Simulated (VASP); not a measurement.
Calculation: PBE GGA with D3 dispersion (zero damping), VASP's PBE PAW potentials (set 64) (plane waves; VASP).

A VASP calculation is set up with these files.

File KPOINTS:
```
kpoints
0
Gamma
  8 8 4
```

INCAR:
```
ALGO = Normal
EDIFF = 1E-7
ENCUT = 520
GGA = PE
ISIF = 2
ISMEAR = -5
IVDW = 11
LASPH = T
LCHARG = T
LEFG = T
LMAXMIX = 6
LORBIT = 11
LREAL = F
LWAVE = F
NEDOS = 601
NELM = 100
PREC = Accurate
SYSTEM = HfS2
```

**POSCAR**
```
HfS2
1
    1.8097064479    -3.1345033007     0.0000000000
    1.8097064479     3.1345033007    -0.0000000000
   -0.0000000000     0.0000000000     5.8584083235
Hf S
1 2
Direct
  0.0000000000   0.0000000000   1.0000000000
  0.3333330000   0.6666670000   0.2474323447
  0.6666670000   0.3333330000   0.7525676553
```

POTCAR, in this order: Hf_pv S (PBE.64 set). Program: vasp_std.

Output

File OSZICAR:
```
       N       E                     dE             d eps       ncg     rms          rms(c)
DAV:   1     0.973718066375E+02    0.97372E+02   -0.11193E+04  1050   0.131E+03
DAV:   2    -0.188587621200E+02   -0.11623E+03   -0.11434E+03  1344   0.263E+02
DAV:   3    -0.246143646742E+02   -0.57556E+01   -0.57454E+01  1491   0.526E+01
DAV:   4    -0.246822953524E+02   -0.67931E-01   -0.67918E-01  1374   0.673E+00
DAV:   5    -0.246838327965E+02   -0.15374E-02   -0.15372E-02  1520   0.917E-01    0.497E+01
DAV:   6    -0.229872359804E+02    0.16966E+01   -0.57245E+00  1260   0.120E+01    0.373E+01
DAV:   7    -0.229389237484E+02    0.48312E-01   -0.16987E+00  1421   0.824E+00    0.357E+00
DAV:   8    -0.228883402783E+02    0.50583E-01   -0.24552E-01  1260   0.320E+00    0.179E+00
DAV:   9    -0.228850551894E+02    0.32851E-02   -0.31291E-02  1481   0.112E+00    0.780E-01
DAV:  10    -0.228851163294E+02   -0.61140E-04   -0.28647E-03  1435   0.319E-01    0.308E-01
DAV:  11    -0.228852185986E+02   -0.10227E-03   -0.58331E-04  1449   0.149E-01    0.393E-01
DAV:  12    -0.228851725050E+02    0.46094E-04   -0.18204E-04  1386   0.740E-02    0.664E-02
DAV:  13    -0.228851741416E+02   -0.16366E-05   -0.84525E-06  1407   0.219E-02    0.104E-02
DAV:  14    -0.228851744136E+02   -0.27202E-06   -0.12726E-06  1495   0.728E-03    0.316E-03
DAV:  15    -0.228851744497E+02   -0.36079E-07   -0.82952E-08  1036   0.213E-03
   1 F= -.23531479E+02 E0= -.23531479E+02  d E =0.000000E+00
```

### OUTCAR
```
------------------------ aborting loop because EDIFF is reached ----------------------------------------
 Edisp (eV)   -0.64630
  FORCE on cell =-STRESS in cart. coord.  units (eV):
  Direction    XX          YY          ZZ          XY          YZ          ZX
  --------------------------------------------------------------------------------------
  Total      -0.00354    -0.00354     0.01284    -0.00000     0.00000    -0.00000
  in kB      -0.08542    -0.08542     0.30946    -0.00000     0.00000    -0.00000
  external pressure =        0.05 kB  Pullay stress =        0.00 kB
  volume of cell :       66.46
      direct lattice vectors                 reciprocal lattice vectors
     1.809706448 -3.134503301  0.000000000     0.276287903 -0.159514906  0.000000000
     1.809706448  3.134503301  0.000000000     0.276287903  0.159514906  0.000000000
     0.000000000  0.000000000  5.858408323     0.000000000  0.000000000  0.170694828
  FREE ENERGIE OF THE ION-ELECTRON SYSTEM (eV)
  ---------------------------------------------------
  free  energy   TOTEN  =       -23.5314794133 eV

  energy  without entropy=      -23.5314794133  energy(sigma->0) =      -23.53147941

 total charge

# of ion       s       p       d       tot
------------------------------------------
    1        0.311   6.528   1.439   8.278
    2        1.342   2.430   0.000   3.772
    3        1.342   2.430   0.000   3.772
--------------------------------------------------
tot          2.995  11.388   1.439  15.822

 Electric field gradients after diagonalization (V/A^2)
 (convention: |V_zz| > |V_xx| > |V_yy|)
----------------------------------------------------------------------
 ion       V_xx      V_yy      V_zz     asymmetry (V_yy - V_xx)/ V_zz
----------------------------------------------------------------------
   1      13.103    13.098   -26.201       0.000
   2       1.187     1.186    -2.372       0.000
   3       1.187     1.186    -2.372       0.000
```
(Selected blocks of OUTCAR.)

OUTCAR:
```
 val. band max:        3.3993868223   @ k =   0.0000   0.0000   0.0000

 cond. band min:       4.4013465448   @ k =   0.5000   0.0000   0.5000


 Fermi energy:         3.4122475100

 k-point     1 :       0.0000    0.0000    0.0000
  band No.  band energies     occupation
      1     -27.3804      2.00000
      2     -27.2658      2.00000
      3     -27.2658      2.00000
      4      -9.7597      2.00000
      5      -8.0242      2.00000
      6      -1.4516      2.00000
      7       0.6090      2.00000
      8       0.6090      2.00000
      9       3.2941      2.00000
     10       3.2941      2.00000
     11       3.3994      2.00000
     12       5.3521      0.00000
     13       5.3521      0.00000
     14       5.9336      0.00000
     15       8.7377      0.00000

 k-point     2 :       0.1250    0.0000    0.0000
  band No.  band energies     occupation
      1     -27.3748      2.00000
      2     -27.2953      2.00000
      3     -27.2725      2.00000
      4      -9.5789      2.00000
      5      -8.0530      2.00000
      6      -1.2258      2.00000
      7       0.4095      2.00000
      8       0.7010      2.00000
      9       2.2543      2.00000
     10       2.8893      2.00000
     11       3.3804      2.00000
     12       5.3223      0.00000
     13       5.8382      0.00000
     14       6.2125      0.00000
     15       8.3655      0.00000

 k-point     3 :       0.2500    0.0000    0.0000
  band No.  band energies     occupation
      1     -27.3674      2.00000
      2     -27.3593      2.00000
      3     -27.2884      2.00000
      4      -9.1101      2.00000
      5      -8.1185      2.00000
      6      -0.6679      2.00000
      7       0.1398      2.00000
      8       0.6765      2.00000
      9       0.8775      2.00000
     10       2.3269      2.00000
     11       2.8740      2.00000
     12       4.9631      0.00000
     13       6.5755      0.00000
     14       6.8082      0.00000
     15       8.8789      0.00000
...
```

Unless said otherwise, spin-orbit coupling is left out, though it shifts the bands of the heavy elements here.

The compound is HfS2 in the 1T layered structure. It was relaxed first.
